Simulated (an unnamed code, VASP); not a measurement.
# Si7H2F: VASP beside the unnamed code, part 2 of 2

Wanted: the spread between two codes on one cell, functional and k mesh. Of the first pair: The structure shown is the start of the unnamed-code relaxation below; VASP solves that cell, so the two are compared at the walk's first step.

VASP 6.6.1 and the unnamed code.

So far: The starting structure; the unnamed code: relaxation, PBE.

## (3) VASP: single point, PBE, start cell, pair 1

Level of this step: PBE; plane waves and PAW (Si, H, F) (VASP).

The same cell, functional, mesh and smearing now go to VASP, with its own data sets.

Lines of VASP's logs that name or quote its potential files are left out.

INCAR reads:

```
SYSTEM = Si7H2F
PREC = Accurate
ENCUT = 520
EDIFF = 1E-06
NELM = 120
ISMEAR = 0
SIGMA = 0.03
LREAL = .FALSE.
ALGO = Normal
GGA = PE
NBANDS = 57
LORBIT = 11
LWAVE = .FALSE.
LCHARG = .FALSE.
ISIF = 2
LDIPOL = .TRUE.
IDIPOL = 3
DIPOL = 0.5 0.5 0.465
LVHAR = .TRUE.
LASPH = .TRUE.
GGA_COMPAT = .FALSE.
EFERMI = MIDGAP
NELMDL = -8
KPAR = 4
```

POSCAR reads:

```
Si7H2F
1.0
    7.7354058433      0.0000000000      0.0000000000
    0.0000000000      3.8677029217      0.0000000000
    0.0000000000      0.0000000000     25.6278963739
Si H F
14 4 2
Direct
    0.0000000101      0.9999998808      0.3275540012
    0.5000000101      0.9999998808      0.3275540012
    0.2500000050      0.9999998808      0.3809119897
    0.7500000152      0.9999998808      0.3809119897
    0.2500000050      0.4999998808      0.4342690027
    0.7500000152      0.4999998808      0.4342690027
    0.0000000101      0.4999998808      0.4876269912
    0.5000000101      0.4999998808      0.4876269912
    0.0000000101      0.9999998808      0.5409840042
    0.5000000101      0.9999998808      0.5409840042
    0.2500000050      0.9999998808      0.5943419927
    0.7500000152      0.9999998808      0.5943419927
    0.3461749848      0.4999998808      0.6418250160
    0.6538250355      0.4999998808      0.6418250160
    0.0000000101      0.3170428352      0.2937109972
    0.0000000101      0.6829569264      0.2937109972
    0.5000000101      0.3170428352      0.2937109972
    0.5000000101      0.6829569264      0.2937109972
    0.2730209691      0.4999998808      0.7062889882
    0.7269790511      0.4999998808      0.7062889882
```

KPOINTS reads:

```
Automatic mesh
0
Gamma
4 8 1
0 0 0
```

Potentials, in the order of the species: Si, H and F (PBE family, release 64).

Command:

```sh
> mpirun -np 4 vasp_std
```

Numbers of over 12 decimals in the logs are rounded to 6 here.

Output:

```text
[banner, memory and clock lines left out]
running    4 mpi-ranks, on    1 nodes
 distrk:  each k-point on    1 cores,    4 groups
 distr:  one band on    1 cores,    1 groups

 POSCAR found type information on POSCAR SiH F
 POSCAR found :  3 types and      20 ions
|                                                                             |
|               ----> ADVICE to this user running VASP <----                  |
|                                                                             |
|     You have a (more or less) 'large supercell' and for larger cells it     |
|     might be more efficient to use real-space projection operators.         |
|     Therefore, try LREAL= Auto in the INCAR file.                           |
|     Mind: For very accurate calculation, you might also keep the            |
|     reciprocal projection scheme (i.e. LREAL=.FALSE.).                      |
|                                                                             |

 LDA part: xc-table for (Slater+PW92), standard interpolation
 POSCAR, INCAR and KPOINTS ok, starting setup
 FFT: planning ... GRIDC
 FFT: planning ... GRID_SOFT
 FFT: planning ... GRID
 WAVECAR not read
 entering main loop
       N       E                     dE             d eps       ncg     rms          rms(c)
DAV:   1     0.408941020837E+03    0.40894E+03   -0.25611E+04  1718   0.977E+02
DAV:   2    -0.435469713410E+02   -0.45249E+03   -0.43147E+03  2338   0.194E+02
DAV:   3    -0.100119978172E+03   -0.56573E+02   -0.55800E+02  2027   0.700E+01
DAV:   4    -0.101935671921E+03   -0.18157E+01   -0.18106E+01  2268   0.142E+01
DAV:   5    -0.101995309079E+03   -0.59637E-01   -0.59620E-01  2492   0.251E+00
DAV:   6    -0.101996959413E+03   -0.16503E-02   -0.16500E-02  2420   0.381E-01
DAV:   7    -0.101997044847E+03   -0.85433E-04   -0.85427E-04  2492   0.767E-02
DAV:   8    -0.101997048509E+03   -0.36620E-05   -0.36618E-05  2316   0.138E-02    0.159E+01
DAV:   9    -0.989896254028E+02    0.30074E+01   -0.64493E+00  2170   0.124E+01    0.950E+00
DAV:  10    -0.984127903337E+02    0.57684E+00   -0.23005E+00  2059   0.516E+00    0.342E+00
DAV:  11    -0.983256359906E+02    0.87154E-01   -0.44131E-01  2100   0.272E+00    0.983E-01
DAV:  12    -0.983154242379E+02    0.10212E-01   -0.87752E-02  2315   0.164E+00    0.453E-01
DAV:  13    -0.983158007067E+02   -0.37647E-03   -0.23251E-02  2244   0.566E-01    0.300E-01
DAV:  14    -0.983151114891E+02    0.68922E-03   -0.99375E-03  2196   0.421E-01    0.123E-01
[...]
DAV:  22    -0.983151030894E+02   -0.22833E-03   -0.22796E-05  2010   0.135E-02    0.470E-03
DAV:  23    -0.983151728002E+02   -0.69711E-04   -0.93041E-06  2163   0.130E-02    0.650E-03
DAV:  24    -0.983151887607E+02   -0.15961E-04   -0.31153E-06  2018   0.727E-03    0.255E-03
DAV:  25    -0.983152006357E+02   -0.11875E-04   -0.11795E-06  1593   0.337E-03    0.769E-04
DAV:  26    -0.983152029103E+02   -0.22746E-05   -0.35872E-07  1596   0.235E-03    0.766E-04
DAV:  27    -0.983152048314E+02   -0.19211E-05   -0.77998E-08  1514   0.132E-03    0.268E-04
DAV:  28    -0.983152068015E+02   -0.19701E-05   -0.88667E-08  1536   0.103E-03    0.182E-04
DAV:  29    -0.983152071682E+02   -0.36670E-06   -0.11926E-08  1385   0.473E-04
   1 F= -.98315207E+02 E0= -.98315207E+02  d E =-.272533-126
```

OUTCAR, selected parts (step 3):

```text
ion  position               nearest neighbor table
   1  0.000  1.000  0.328-  16 1.50  15 1.50   3 2.37   4 2.37
   2  0.500  1.000  0.328-  18 1.50  17 1.50   4 2.37   3 2.37
   3  0.250  1.000  0.381-   5 2.37   5 2.37   1 2.37   2 2.37
   4  0.750  1.000  0.381-   6 2.37   6 2.37   1 2.37   2 2.37
   5  0.250  0.500  0.434-   3 2.37   3 2.37   7 2.37   8 2.37
   6  0.750  0.500  0.434-   4 2.37   4 2.37   7 2.37   8 2.37
   7  0.000  0.500  0.488-   9 2.37   9 2.37   5 2.37   6 2.37
   8  0.500  0.500  0.488-  10 2.37  10 2.37   6 2.37   5 2.37
   9  0.000  1.000  0.541-   7 2.37   7 2.37  11 2.37  12 2.37
  10  0.500  1.000  0.541-   8 2.37   8 2.37  12 2.37  11 2.37
  11  0.250  1.000  0.594-   9 2.37  10 2.37  13 2.40  13 2.40
  12  0.750  1.000  0.594-   9 2.37  10 2.37  14 2.40  14 2.40
  13  0.346  0.500  0.642-  19 1.75  14 2.38  11 2.40  11 2.40
  14  0.654  0.500  0.642-  20 1.75  13 2.38  12 2.40  12 2.40
  15  0.000  0.317  0.294-   1 1.50
  16  0.000  0.683  0.294-   1 1.50
  17  0.500  0.317  0.294-   2 1.50
  18  0.500  0.683  0.294-   2 1.50
  19  0.273  0.500  0.706-  13 1.75
  20  0.727  0.500  0.706-  14 1.75

  LATTYP: Found a simple orthorhombic cell.
 ALAT       =     3.8677029217
 B/A-ratio  =     2.0000000000
 C/A-ratio  =     6.6261284521

 Subroutine GETGRP returns: Found  4 space group operations
 (whereof  4 operations were pure point group operations)

The static configuration has the point symmetry C_2v.

 Found     15 irreducible k-points:

   k-points           NKPTS =     15   k-points in BZ     NKDIM =     15   number of bands    NBANDS=     57

   dimension x,y,z NGX =    60 NGY =   30 NGZ =  192
   dimension x,y,z NGXF=   120 NGYF=   60 NGZF=  384

   ENCUT  =  520.0 eV  38.22 Ry    6.18 a.u.  14.38  7.19 47.65*2*pi/ulx,y,z

   NELECT =      74.0000    total number of electrons

 k-points in reciprocal lattice and weights: Automatic mesh
   0.00000000  0.00000000  0.00000000       0.031
   0.25000000  0.00000000  0.00000000       0.062
   0.50000000  0.00000000  0.00000000       0.031
   0.00000000  0.12500000  0.00000000       0.062
   0.25000000  0.12500000  0.00000000       0.125
   0.50000000  0.12500000  0.00000000       0.062
   0.00000000  0.25000000  0.00000000       0.062
   0.25000000  0.25000000  0.00000000       0.125
   0.50000000  0.25000000  0.00000000       0.062
[...]
0.25000000  0.50000000  0.00000000       0.062
   0.50000000  0.50000000  0.00000000       0.031

 dipolmoment           0.000000      0.000000      0.454176 electrons x Angstroem

 average (electrostatic) potential at core
       1 -90.0069       2 -90.0606       3 -90.2401       4 -90.2401       5 -90.3326
       6 -90.3326       7 -90.4527       8 -90.2131       9 -90.5660      10 -90.1842
      11 -90.2101      12 -90.2101      13 -90.9105      14 -90.9105      15 -37.9455
      16 -37.9456      17 -37.9954      18 -37.9954      19 -80.5800      20 -80.5800

 E-fermi :  -0.9923

 k-point     1 :       0.0000    0.0000    0.0000
  band No.  band energies     occupation
    ...
     33      -2.4107      2.00000
     34      -2.1213      2.00000
     35      -1.8316      2.00000
     36      -1.7274      2.00000
     37      -1.5647      2.00000
     38      -0.4862      0.00000
     39      -0.2376      0.00000
     40       0.1566      0.00000
     41       0.6212      0.00000
     42       0.6993      0.00000
    ...

 k-point     2 :       0.2500    0.0000    0.0000
  band No.  band energies     occupation
    ...
     33      -2.4733      2.00000
     34      -2.2362      2.00000
     35      -2.0874      2.00000
     36      -1.6768      2.00000
     37      -1.5322      2.00000
     38      -0.3284      0.00000
     39       0.2799      0.00000
     40       0.5659      0.00000
     41       0.8395      0.00000
     42       0.8981      0.00000
    ...

 k-point     3 :       0.5000    0.0000    0.0000
  band No.  band energies     occupation
    ...
     33      -2.4906      2.00000
     34      -2.4545      2.00000
     35      -2.2178      2.00000
     36      -1.6180      2.00000
     37      -1.4983      2.00000
     38      -0.1864      0.00000
     39       0.3000      0.00000
     40       0.6689      0.00000
     41       0.7998      0.00000
     42       1.1834      0.00000
    ...

  Total       -2.1022064      4.3438869     -9.8023197      0.0000000      0.0000000      0.0000000
  in kB       -4.3927529      9.0769494    -20.4828448      0.0000000      0.0000000      0.0000000
  external PRESSURE =      -5.2662161 kB  Pullay stress =       0.0000000 kB

  energy-cutoff  :      520.00
  volume of cell :      766.74
      direct lattice vectors                 reciprocal lattice vectors
     7.735405843  0.000000000  0.000000000     0.129275699  0.000000000  0.000000000
     0.000000000  3.867702922  0.000000000     0.000000000  0.258551399  0.000000000
     0.000000000  0.000000000 25.627896374     0.000000000  0.000000000  0.039019980

 POSITION                                       TOTAL-FORCE (eV/Angst)
 -----------------------------------------------------------------------------------
      0.00000      3.86770      8.39452         0.000000      0.000000      0.118170
      3.86770      3.86770      8.39452         0.000000      0.000000      0.152493
      1.93385      3.86770      9.76197        -0.080885      0.000000     -0.121843
      5.80155      3.86770      9.76197         0.080885      0.000000     -0.121843
      1.93385      1.93385     11.12940         0.104240      0.000000     -0.007677
      5.80155      1.93385     11.12940        -0.104240      0.000000     -0.007677
      0.00000      1.93385     12.49685         0.000000      0.000000      0.006296
      3.86770      1.93385     12.49685         0.000000      0.000000     -0.091634
      0.00000      3.86770     13.86428         0.000000      0.000000      0.316865
      3.86770      3.86770     13.86428         0.000000      0.000000     -0.500771
      1.93385      3.86770     15.23173         0.651002      0.000000      0.505881
      5.80155      3.86770     15.23173        -0.651002      0.000000      0.505881
      2.67780      1.93385     16.44863        -1.584870      0.000000      2.084444
      5.05760      1.93385     16.44863         1.584870      0.000000      2.084444
      0.00000      1.22623      7.52720         0.000000     -0.590919      0.010746
      0.00000      2.64147      7.52720         0.000000      0.590919      0.010746
      3.86770      1.22623      7.52720         0.000000     -0.588497      0.019134
      3.86770      2.64147      7.52720         0.000000      0.588497      0.019134
      2.11193      1.93385     18.10070         0.851411      0.000000     -2.491394
      5.62348      1.93385     18.10070        -0.851411      0.000000     -2.491394
 -----------------------------------------------------------------------------------
    total drift:                               -0.000395      0.002261      0.001416

  FREE ENERGIE OF THE ION-ELECTRON SYSTEM (eV)
  ---------------------------------------------------
  free  energy   TOTEN  =       -98.3152071682 eV

  energy  without entropy=      -98.3152071682  energy(sigma->0) =      -98.31520717

 vacuum level on the upper side and lower side of the slab         6.015         3.268

 total charge
# of ion       s       p       d       tot
------------------------------------------
    1        0.748   0.986   0.000   1.734
    2        0.748   0.985   0.000   1.733
    3        0.746   0.941   0.000   1.687
    4        0.746   0.941   0.000   1.687
    5        0.749   0.928   0.000   1.676
    6        0.749   0.928   0.000   1.676
    7        0.750   0.926   0.000   1.676
    8        0.751   0.927   0.000   1.678
    9        0.749   0.917   0.000   1.666
   10        0.751   0.929   0.000   1.680
   11        0.754   0.924   0.000   1.678
   12        0.754   0.924   0.000   1.678
   13        0.738   0.825   0.000   1.563
   14        0.738   0.825   0.000   1.563
   15        0.565   0.018   0.000   0.583
   16        0.565   0.018   0.000   0.583
   17        0.565   0.018   0.000   0.583
   18        0.565   0.018   0.000   0.583
   19        1.746   4.307   0.000   6.053
   20        1.746   4.307   0.000   6.053
--------------------------------------------------
tot         16.224  21.591   0.000  37.815

[... 3 further parts left out ...]
```

The run ends at a pressure of -0.53 GPa, with forces up to 2.6 eV/Å.

## (4) Differences

Known differences besides the potentials themselves: the unnamed code cuts the interaction across the vacuum, VASP repeats the sheet with a dipole correction (LDIPOL); the unnamed code takes its cutoff from its data sets, VASP runs at 520 eV. Total energies have different zeros and are not compared.

Forces on 7 of the 20 atoms, those with the largest forces and the largest differences (eV/Å; atoms numbered as in POSCAR):

| atom | unnamed code x, y, z | VASP x, y, z |
| --- | --- | --- |
| Si11 | 0.647, 0.000, 0.507 | 0.651, 0.000, 0.506 |
| Si12 | -0.647, 0.000, 0.507 | -0.651, 0.000, 0.506 |
| Si13 | -1.624, 0.000, 2.199 | -1.585, 0.000, 2.084 |
| Si14 | 1.624, 0.000, 2.199 | 1.585, 0.000, 2.084 |
| H16 | 0.000, 0.584, 0.006 | 0.000, 0.591, 0.011 |
| F19 | 0.889, 0.000, -2.603 | 0.851, 0.000, -2.491 |
| F20 | -0.889, 0.000, -2.603 | -0.851, 0.000, -2.491 |

The forces differ by 31 meV/Å r.m.s., which is 4.3 % of the r.m.s. force of 0.716 eV/Å (both taken over all components). Where the cell holds vacuum, a pressure given here is an average over it and none of the material.

## (5) the unnamed code: relaxation, PBE

This run makes the geometry at which the two programs are then compared.

The structure compared here is the end of the unnamed-code relaxation.

This is the run of step 2 again, met here at its other cell.

## (6) VASP: single point, PBE, relaxed atoms in a fixed cell, pair 2

The same cell, functional, mesh and smearing now go to VASP, with its own data sets.

INCAR: that of step 3 with these lines changed.

```diff
@@ -17,3 +17,3 @@
 IDIPOL = 3
-DIPOL = 0.5 0.5 0.465
+DIPOL = 0.5 0.5 0.267
 LVHAR = .TRUE.
```

POSCAR reads:

```
Si7H2F
1.0
    7.7354058433      0.0000000000      0.0000000000
    0.0000000000      3.8677029217      0.0000000000
    0.0000000000      0.0000000000     44.9470124603
Si H F
14 4 2
Direct
    0.0000000000      0.0000000000      0.1867648039
    0.5000000000      0.0000000000      0.1867648039
    0.2500000000      0.0000000000      0.2171884788
    0.7500000000      0.0000000000      0.2171884788
    0.2464637210      0.5000000000      0.2475162473
    0.7535362790      0.5000000000      0.2475162473
    0.0000000000      0.5000000000      0.2793992908
    0.5000000000      0.5000000000      0.2763238302
    0.0000000000      0.0000000000      0.3105170451
    0.5000000000      0.0000000000      0.3060301422
    0.2603498796      0.0000000000      0.3388465152
    0.7396501204      0.0000000000      0.3388465152
    0.3427338836      0.5000000000      0.3656597109
    0.6572661164      0.5000000000      0.3656597109
    0.0000000000      0.3170430000      0.1674681955
    0.0000000000      0.6829570000      0.1674681955
    0.5000000000      0.3170430000      0.1674681955
    0.5000000000      0.6829570000      0.1674681955
    0.2703245404      0.5000000000      0.3994904607
    0.7296754596      0.5000000000      0.3994904607
```

KPOINTS is that of step 3.

Command:

```sh
> mpirun -np 4 vasp_std
```

Output:

```text
[banner, memory and clock lines left out]
running    4 mpi-ranks, on    1 nodes
[...]
[... a notice as in an earlier step ...]

 LDA part: xc-table for (Slater+PW92), standard interpolation
 POSCAR, INCAR and KPOINTS ok, starting setup
[...]
entering main loop
       N       E                     dE             d eps       ncg     rms          rms(c)
DAV:   1     0.517371179222E+03    0.51737E+03   -0.22433E+04  1774   0.897E+02
DAV:   2    -0.900715386924E+01   -0.52638E+03   -0.50138E+03  2547   0.189E+02
DAV:   3    -0.984771267236E+02   -0.89470E+02   -0.88482E+02  2044   0.807E+01
DAV:   4    -0.102220511132E+03   -0.37434E+01   -0.37325E+01  2116   0.192E+01
[...]
DAV:  28    -0.987818895466E+02   -0.19511E-05   -0.24799E-08  1448   0.705E-04    0.203E-04
DAV:  29    -0.987818909072E+02   -0.13607E-05   -0.17550E-08  1473   0.338E-04    0.169E-04
DAV:  30    -0.987818912609E+02   -0.35366E-06    0.31429E-09  1409   0.259E-04
   1 F= -.98781891E+02 E0= -.98781891E+02  d E =-.508125-127
```

From OUTCAR (step 6):

```text
  Total       -1.3604013      5.5846023     -0.1670436      0.0000000      0.0000000      0.0000000
  in kB       -1.6208417      6.6537395     -0.1990231      0.0000000      0.0000000      0.0000000
  external PRESSURE =       1.6112916 kB  Pullay stress =       0.0000000 kB

 POSITION                                       TOTAL-FORCE (eV/Angst)
 -----------------------------------------------------------------------------------
      0.00000      0.00000      8.39452         0.000000     -0.000000      0.089287
      3.86770      0.00000      8.39452         0.000000     -0.000000      0.169962
      1.93385      0.00000      9.76197        -0.182997     -0.000000     -0.156065
      5.80155      0.00000      9.76197         0.182997     -0.000000     -0.156065
      1.90650      1.93385     11.12512         0.002467      0.000000     -0.000030
      5.82891      1.93385     11.12512        -0.002467     -0.000000     -0.000030
      0.00000      1.93385     12.55816         0.000000     -0.000000     -0.000276
      3.86770      1.93385     12.41993         0.000000     -0.000000     -0.000445
      0.00000      0.00000     13.95681         0.000000     -0.000000      0.002321
      3.86770      0.00000     13.75514         0.000000     -0.000000     -0.002700
      2.01391      0.00000     15.23014         0.005520     -0.000000      0.000002
      5.72149      0.00000     15.23014        -0.005520      0.000000      0.000002
      2.65119      1.93385     16.43531         0.064990     -0.000000     -0.178328
      5.08422      1.93385     16.43531        -0.064990     -0.000000     -0.178328
[...]
-----------------------------------------------------------------------------------
    total drift:                               -0.000000     -0.000000      0.000071

  FREE ENERGIE OF THE ION-ELECTRON SYSTEM (eV)
  ---------------------------------------------------
  free  energy   TOTEN  =       -98.7818912609 eV

  energy  without entropy=      -98.7818912609  energy(sigma->0) =      -98.78189126

[... 1 part as in an earlier step ...]

[... 2 further parts left out ...]
[key lines of the parts left out:]
E-fermi :  -2.7156
```

The run ends at a pressure of 0.16 GPa, with forces up to 0.59 eV/Å.

## (7) Comparison

Both answers:

| quantity | unnamed code | VASP | difference |
| --- | --- | --- | --- |
| gap on the k mesh (eV) | 1.016 | 1.015 | 0.000 |

Forces on 9 of the 20 atoms, those with the largest forces and the largest differences (eV/Å; atoms numbered as in POSCAR):

| atom | unnamed code x, y, z | VASP x, y, z |
| --- | --- | --- |
| Si3 | -0.182, 0.000, -0.156 | -0.183, 0.000, -0.156 |
| Si4 | 0.182, 0.000, -0.156 | 0.183, 0.000, -0.156 |
| Si13 | 0.000, 0.000, 0.001 | 0.065, 0.000, -0.178 |
| Si14 | 0.000, 0.000, 0.001 | -0.065, 0.000, -0.178 |
| H15 | 0.000, -0.586, 0.001 | 0.000, -0.593, 0.006 |
| H16 | 0.000, 0.586, 0.001 | 0.000, 0.593, 0.006 |
| H17 | 0.000, -0.579, 0.019 | 0.000, -0.586, 0.024 |
| H18 | 0.000, 0.579, 0.019 | 0.000, 0.586, 0.024 |
| F19 | -0.001, 0.000, -0.001 | -0.066, 0.000, 0.175 |

The forces differ by 49 meV/Å r.m.s., which is 29.2 % of the r.m.s. force of 0.168 eV/Å (both taken over all components). A gap on the mesh is an upper bound, since the band edges may lie between its points. Where the cell holds vacuum, a pressure given here is an average over it and none of the material.

## (8) Results

* r.m.s. force difference (single point, PBE, start cell, pair 1): 4.3 % of the r.m.s. force
* r.m.s. force difference (single point, PBE, relaxed atoms in a fixed cell, pair 2): 49 meV/Å

The r.m.s. force difference is 49 meV/Å (single point, PBE, relaxed atoms in a fixed cell, pair 2), beyond the 12 meV/Å picked in this series as the mark of a large difference. What causes the difference of the single point, PBE, start cell, pair 1 pair stays open here. What causes the difference of the single point, PBE, relaxed atoms in a fixed cell, pair 2 pair stays open here. How closely two codes agree says nothing of how well the functional describes the real material.

[Lines on the potential files, build, host, timing and source positions are cut from VASP's logs without a mark.]

[Logs are printed without paths, hosts, clocks, repeated set-up lines and the standing remarks that a program may print on its own settings, such as how far it seeks lower states.]

[Hosts, paths, dates, database ids (printed as entryN), source tags and the programs' standing remarks are cut or masked in the printed files.]

[VASP runs that did not converge can be left out without a line of their own.]
